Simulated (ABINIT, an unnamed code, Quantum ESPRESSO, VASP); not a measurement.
One structure in several programs: KF (Fm-3m, 2 atoms in the cell)

Self-consistent single point.

```
KF
1.0
    0.00000     2.67500     2.67500
    2.67500     0.00000     2.67500
    2.67500     2.67500     0.00000
K F
1 1
Direct
  0.00000   0.00000   0.00000
  0.50000   0.50000   0.50000
```

All programs got the same cell, k-point mesh and kind of occupations (in the unnamed code's words: kpoints.mp_grid.grid = 9 9 9; scf.occupations.method = fermi_dirac; scf.occupations.width = 0.01 eV); potentials, basis and cutoffs are each program's usual ones.

```
code                                                          model  pressure (GPa)  gap on the mesh (eV)   cutoff
----------------  -------------------------------------------------  --------------  --------------------  -------
unnamed                                      PBE, default PAW files            0.95                 6.163  default
ABINIT                                  PBE, PAW (JTH v2.0 PBE PAW)            1.23                 6.153    24 Ha
VASP                        PBE, VASP's PBE PAW potentials (set 64)               –                 6.176   400 eV
Quantum ESPRESSO  PBE, SSSP 1.1.2 efficiency (PBE) pseudopotentials            1.08                 6.157    50 Ry
```

A dash marks a value that a program does not give, or that is left out as unsure.

Gaps are read on the mesh.

The spread over the programs that give each value: pressure within 0.28 GPa; gap on the mesh within 0.023 eV.

The starting cell has typed, rounded lattice constants, without a prior relaxation at this level.

Question: Why do the programs differ, and what cannot be compared?

Answer: Differences of this kind can come from the potentials, where these differ, and from what each basis and cutoff leave unconverged. The zero of total energies and Fermi levels follows the potentials and each program's conventions, so they are not compared here. The unnamed code's pressure is given at a fixed set of plane waves, as the other plane-wave codes print theirs; with its correction for the finite basis it is 1.26 GPa (the shift of 0.31 GPa shows how far the cutoff is from converged).

VASP's run is marked for a possible Pulay error in its stress at this cutoff; no cutoff test was made.

Left out of this page: GPAW, CP2K, Elk, FLEUR and SIESTA (not drawn, or without a comparable value).

The unnamed code is a first-principles code.

Keys are those of the unnamed code.
